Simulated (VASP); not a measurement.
# BaSc3 (Pm-3m) in VASP: single point with PBE

Aim: the single point of BaSc3 with PBE.

Program: VASP 6.6.1. These are calculated values, not measurements. Logs are shortened: lines on timing, memory, paths and dates and some standing lists are left out, and cuts for length are marked.

## (1) The cell of the first run

It takes space group Pm-3m (No. 221, cubic). Conventional cell: a = 4.950 Å, b = 4.950 Å, c = 4.950 Å, α = 90.00°, β = 90.00°, γ = 90.00°. Ba (site symmetry m-3m) has 12 Sc at 3.50 Å within 4.6 Å. Within 4.6 Å of Sc (site symmetry 4/mmm) lie 4 Ba at 3.50 Å and 8 Sc at 3.50 Å.

## (2) Single point, PBE

POSCAR reads:

```
BaSc3
1.0
    4.9497577601      0.0000000000      0.0000000000
    0.0000000000      4.9497577601      0.0000000000
    0.0000000000      0.0000000000      4.9497577601
Ba Sc
1 3
Direct
    0.0000000000      0.0000000000      0.0000000000
    0.5000000000      0.0000000000      0.5000000000
    0.5000000000      0.5000000000      0.0000000000
    0.0000000000      0.5000000000      0.5000000000
```

INCAR.step1 reads:

```
ALGO = Normal ; EDIFF = 1E-6
ENCUT = 520 ; GGA = PE
ISIF = 2 ; ISMEAR = -1
LASPH = True ; LCHARG = True
LMAXMIX = 4 ; LREAL = False
LWAVE = False ; NBANDS = 30
NELM = 80 ; PREC = Accurate
SIGMA = 0.03
```

KPOINTS.step1 reads:

```
k-points
0
Gamma
  6 6 6
```

INCAR.step2 reads:

```
ALGO = Normal ; EDIFF = 1E-6
ENCUT = 520 ; GGA = PE
ICHARG = 11 ; ISIF = 2
ISMEAR = -5 ; LASPH = True
LCHARG = False ; LMAXMIX = 4
LORBIT = 11 ; LREAL = False
LWAVE = False ; NEDOS = 1001
NELM = 80 ; PREC = Accurate
SIGMA = 0.03
```

KPOINTS.step2 reads:

```
k-points
0
Gamma
  9 9 9
```

Potentials or basis: VASP PAW PBE potentials, release 64 (Ba_sv, Sc_sv).

Run with:

```sh
> cat potpaw_PBE.64/Ba_sv/POTCAR potpaw_PBE.64/Sc_sv/POTCAR > POTCAR
> cp INCAR.step1 INCAR
> cp KPOINTS.step1 KPOINTS
> mpirun -np 1 vasp_std > vasp.out
> cp INCAR.step2 INCAR
> cp KPOINTS.step2 KPOINTS
> mpirun -np 1 vasp_std > vasp.out
```

OUTCAR:

```text
EDIFF = 1E-6
   ENCUT = 520
   GGA = PE
   ICHARG = 11
   ISIF = 2
   ISMEAR = -5
   LASPH = True
   LORBIT = 11
   LREAL = False
   NELM = 80
   PREC = Accurate

 ion  position               nearest neighbor table
   1  0.000  0.000  0.000-   2 3.50   3 3.50   4 3.50   2 3.50   4 3.50   3 3.50   4 3.50   4 3.50
                             2 3.50   3 3.50   2 3.50   3 3.50
   2  0.500  0.000  0.500-   1 3.50   1 3.50   1 3.50   1 3.50
   3  0.500  0.500  0.000-   1 3.50   1 3.50   1 3.50   1 3.50
   4  0.000  0.500  0.500-   1 3.50   1 3.50   1 3.50   1 3.50

  LATTYP: Found a simple cubic cell.
 ALAT       =     4.9497577601

  Lattice vectors:

 A1 = (   4.9497577601,   0.0000000000,   0.0000000000)
 A2 = (   0.0000000000,   4.9497577601,   0.0000000000)
 A3 = (   0.0000000000,   0.0000000000,   4.9497577601)

Analysis of symmetry for initial positions (statically):
=====================================================================
 Subroutine PRICEL returns:
 Original cell was already a primitive cell.

 Routine SETGRP: Setting up the symmetry group for a
 simple cubic supercell.

 Subroutine GETGRP returns: Found 48 space group operations
 (whereof 48 operations were pure point group operations)
 out of a pool of 48 trial point group operations.

The static configuration has the point symmetry O_h .

Analysis of symmetry for dynamics (positions and initial velocities):
=====================================================================
 Subroutine PRICEL returns:
 Original cell was already a primitive cell.

 Routine SETGRP: Setting up the symmetry group for a
 simple cubic supercell.

 Subroutine GETGRP returns: Found 48 space group operations
 (whereof 48 operations were pure point group operations)
 out of a pool of 48 trial point group operations.

The dynamic configuration has the point symmetry O_h .

 Subroutine INISYM returns: Found 48 space group operations
 (whereof 48 operations are pure point group operations),
 and found     1 'primitive' translations

----------------------------------------------------------------------------------------

                                     Primitive cell

  volume of cell :     121.2696

  direct lattice vectors                    reciprocal lattice vectors
     4.949757760  0.000000000  0.000000000     0.202030089  0.000000000  0.000000000
     0.000000000  4.949757760  0.000000000     0.000000000  0.202030089  0.000000000
     0.000000000  0.000000000  4.949757760     0.000000000  0.000000000  0.202030089

  length of vectors
     4.949757760  4.949757760  4.949757760     0.202030089  0.202030089  0.202030089

  position of ions in fractional coordinates (direct lattice)
     0.000000000  0.000000000  0.000000000
     0.500000000  0.000000000  0.500000000
     0.500000000  0.500000000  0.000000000
     0.000000000  0.500000000  0.500000000

  ion indices of the primitive-cell ions
   primitive index   ion index
                 1           1
                 2           2
                 3           3
                 4           4

----------------------------------------------------------------------------------------

 KPOINTS: k-points

Automatic generation of k-mesh.
 Grid dimensions read from file:
 generate k-points for:    9    9    9

 Generating k-lattice:

  Cartesian coordinates                     Fractional coordinates (reciprocal lattice)
     0.022447788  0.000000000  0.000000000     0.111111111  0.000000000  0.000000000
     0.000000000  0.022447788  0.000000000     0.000000000  0.111111111  0.000000000
     0.000000000  0.000000000  0.022447788     0.000000000  0.000000000  0.111111111

  Length of vectors
     0.022447788  0.022447788  0.022447788

  Shift w.r.t. Gamma in fractional coordinates (k-lattice)
     0.000000000  0.000000000  0.000000000

 TETIRR: Found    353 inequivalent tetrahedra from     4374

 Subroutine IBZKPT returns following result:
 ===========================================

 Found     35 irreducible k-points:

 Following reciprocal coordinates:
            Coordinates               Weight
  0.000000  0.000000  0.000000      1.000000
  0.111111  0.000000  0.000000      6.000000
  0.222222  0.000000  0.000000      6.000000
  0.333333  0.000000  0.000000      6.000000
  0.444444  0.000000  0.000000      6.000000
  0.111111  0.111111  0.000000     12.000000
[... 16 lines left out ...]
  0.333333  0.333333  0.111111     24.000000
  0.444444  0.333333  0.111111     48.000000
 [... further k-points ...]
   k-points           NKPTS =     35   k-points in BZ     NKDIM =     35   number of bands    NBANDS=     25
   number of dos      NEDOS =   1001   number of ions     NIONS =      4
   total plane-waves  NPLWV =  64000
   dimension x,y,z NGX =    40 NGY =   40 NGZ =   40
   dimension x,y,z NGXF=    80 NGYF=   80 NGZF=   80
   ions per type =               1   3
   NGX,Y,Z   is equivalent  to a cutoff of  13.43, 13.43, 13.43 a.u.
   NGXF,Y,Z  is equivalent  to a cutoff of  26.87, 26.87, 26.87 a.u.
 SYSTEM =  unknown system
   PREC   = accura    normal or accurate (medium, high low for compatibility)
   ISTART =      0    job   : 0-new  1-cont  2-samecut
   ICHARG =     11    charge: 1-file 2-atom 10-const
   ISPIN  =      1    spin polarized calculation?
   LNONCOLLINEAR =      F non collinear calculations
   LSORBIT =      F    spin-orbit coupling
   LASPH  =      T    aspherical Exc in radial PAW
   ENCUT  =  520.0 eV  38.22 Ry    6.18 a.u.   9.20  9.20  9.20*2*pi/ulx,y,z
   NELM   =     80;   NELMIN=  2; NELMDL=  0     # of ELM steps
   EDIFF  = 0.1E-05   stopping-criterion for ELM
   LREAL  =      F    real-space projection
   EDIFFG = 0.1E-04   stopping-criterion for IOM
   NSW    =      0    number of steps for IOM
   IBRION =     -1    ionic relax: 0-MD 1-quasi-New 2-CG
   NFREE  =      0    steps in history (QN), initial steepest desc. (CG)
   ISIF   =      2    stress and relaxation
   ISYM   =      2    0-nonsym 1-usesym 2-fastsym
   POTIM  = 0.5000    time-step for ionic-motion
   TEBEG  =    0.0;   TEEND  =   0.0 temperature during run
   PSTRESS=    0.0 pullay stress
   NELECT =      43.0000    total number of electrons
   NUPDOWN=      -1.0000    fix difference up-down
   EMIN   =  10.00;   EMAX   =-10.00  energy-range for DOS
   EFERMI =   0.00;   METHOD = LEGACY
   ISMEAR =    -5;   SIGMA  =   0.03  broadening in eV -4-tet -1-fermi 0-gaus
   EFERMI_NEDOS =   21; number of points for ismear=-14 and -15
   IALGO  =     38    algorithm
   IMIX   =      4    mixing-type and parameters
     AMIX     =   0.40;   BMIX     =  1.00
     AMIX_MAG =   1.60;   BMIX_MAG =  1.00
  volume/ion in A,a.u.               =      30.32       204.59
  Fermi-wavevector in a.u.,A,eV,Ry     =   1.158725  2.189673 18.267775  1.342644
  Thomas-Fermi vector in A             =   2.295324
   LORBIT       =     11    0 simple, 1 ext, 2 COOP (PROOUT), +10 PAW based schemes
   GGA     = PE    functional components
   LHFCALC =     F    Hartree Fock is set to
   AEXX    =    0.0000 exact exchange contribution
   IVDW    =     0    specifies the selected vdW correction
   LEPSILON=     F    determine dielectric tensor
   LRPA    =     F    only Hartree local field effects (RPA)
 non-spin polarized calculation
 Fermi weights with tetrahedron method with Bloechl corrections
  energy-cutoff  :      520.00
  volume of cell :      121.27
 maximum number of plane-waves:      3290
 NGX is ok and might be reduce to    40

 number of electron      42.9999996 magnetization

 Free energy of the ion-electron system (eV)
  ---------------------------------------------------
  ext. energy  EPLUGINS =         0.00000000
  ---------------------------------------------------
  free energy    TOTEN  =       -18.99188415 eV

  energy without entropy =      -18.99188415  energy(sigma->0) =      -18.99188415

 E-fermi :   3.1784     XC(G=0):  -9.3525

 val. band max:        3.1645938620   @ k =   0.3333   0.3333   0.2222
 cond. band min:       3.1990681851   @ k =   0.3333   0.3333   0.0000
 fundamental gap:      0.0344743231
 Fermi energy:         3.1784051091

 k-point     1 :       0.0000    0.0000    0.0000
  band No.  band energies     occupation
      1     -46.7221      2.00000
      2     -46.6983      2.00000
      3     -46.6983      2.00000
      4     -25.4013      2.00000
      5     -25.4013      2.00000
      6     -25.4013      2.00000
[... 17 lines left out ...]
     24       4.5891      0.00000
     25       4.5895      0.00000

 k-point     2 :       0.1111    0.0000    0.0000
  band No.  band energies     occupation
      1     -46.7214      2.00000
      2     -46.6990      2.00000
      3     -46.6983      2.00000
      4     -25.4001      2.00000
      5     -25.3993      2.00000
      6     -25.3993      2.00000
[... 17 lines left out ...]
     24       4.5379      0.00000
     25       4.6304      0.00000

 k-point     3 :       0.2222    0.0000    0.0000
  band No.  band energies     occupation
      1     -46.7196      2.00000
      2     -46.7007      2.00000
      3     -46.6983      2.00000
      4     -25.3969      2.00000
      5     -25.3938      2.00000
      6     -25.3938      2.00000
[... 552 lines left out ...]
 k-point    23 :       0.3333    0.3333    0.1111
  band No.  band energies     occupation
      1     -46.7125      2.00000
      2     -46.7042      2.00000
      3     -46.7018      2.00000
      4     -25.4201      2.00000
      5     -25.3872      2.00000
      6     -25.3805      2.00000
[... 17 lines left out ...]
     24       3.7493      0.00000
     25       3.8392      0.00000

 k-point    24 :       0.4444    0.3333    0.1111
  band No.  band energies     occupation
      1     -46.7104      2.00000
      2     -46.7058      2.00000
      3     -46.7024      2.00000
      4     -25.4242      2.00000
      5     -25.3853      2.00000
      6     -25.3822      2.00000
[... 17 lines left out ...]
     24       3.7010      0.00000
     25       3.7706      0.00000

 [... further k-points ...]

------------------------ aborting loop because EDIFF is reached ----------------------------------------

  FORCE on cell =-STRESS in cart. coord.  units (eV):
  Direction    XX          YY          ZZ          XY          YZ          ZX
  --------------------------------------------------------------------------------------
  -------------------------------------------------------------------------------------
  Total       -0.1429320     -0.1429320     -0.1429320     -0.0000000     -0.0000000      0.0000000
  in kB       -1.8883745     -1.8883745     -1.8883745     -0.0000000     -0.0000000      0.0000000
  external PRESSURE =      -1.8883745 kB  Pullay stress =       0.0000000 kB

 VOLUME and BASIS-vectors are now :
 -----------------------------------------------------------------------------
  energy-cutoff  :      520.00
  volume of cell :      121.27
      direct lattice vectors                 reciprocal lattice vectors
     4.949757760  0.000000000  0.000000000     0.202030089  0.000000000  0.000000000
     0.000000000  4.949757760  0.000000000     0.000000000  0.202030089  0.000000000
     0.000000000  0.000000000  4.949757760     0.000000000  0.000000000  0.202030089

 POSITION                                       TOTAL-FORCE (eV/Angst)
 -----------------------------------------------------------------------------------
      0.00000      0.00000      0.00000         0.000000      0.000000      0.000000
      2.47488      0.00000      2.47488         0.000000      0.000000      0.000000
      2.47488      2.47488      0.00000         0.000000      0.000000      0.000000
      0.00000      2.47488      2.47488         0.000000      0.000000      0.000000
 -----------------------------------------------------------------------------------
    total drift:                                0.000000      0.000000     -0.000000

  FREE ENERGIE OF THE ION-ELECTRON SYSTEM (eV)
  ---------------------------------------------------
  free  energy   TOTEN  =       -18.9918841522 eV

  energy  without entropy=      -18.9918841522  energy(sigma->0) =      -18.99188415

 total charge

# of ion       s       p       d       tot
------------------------------------------
    1        2.083   5.478   0.616   8.177
    2        2.271   6.064   0.954   9.289
    3        2.271   6.064   0.954   9.289
    4        2.271   6.064   0.954   9.289
--------------------------------------------------
tot          8.897  23.669   3.480  36.046
```

Run time: 3 min. Hardware: 1 thread of Intel Xeon Platinum 8488C (Sapphire Rapids), shared host; peak memory 0.28 GiB.

What came out:

| Quantity | Value |
| --- | --- |
| Valence electrons inside the program's atomic spheres | Ba 8.18; Sc 9.29 |

Levels at points of the mesh, in eV from the Fermi level:
```tsv
k point	band 17	band 18	band 19	band 20	band 21	band 22	band 23	band 24	band 25
(0.00, 0.00, 0.00)	-4.29	-1.62	-1.62	-0.77	-0.54	-0.54	-0.54	1.41	1.41
```

Caveat: spin-orbit coupling is left out, which moves the levels of the heavy elements.
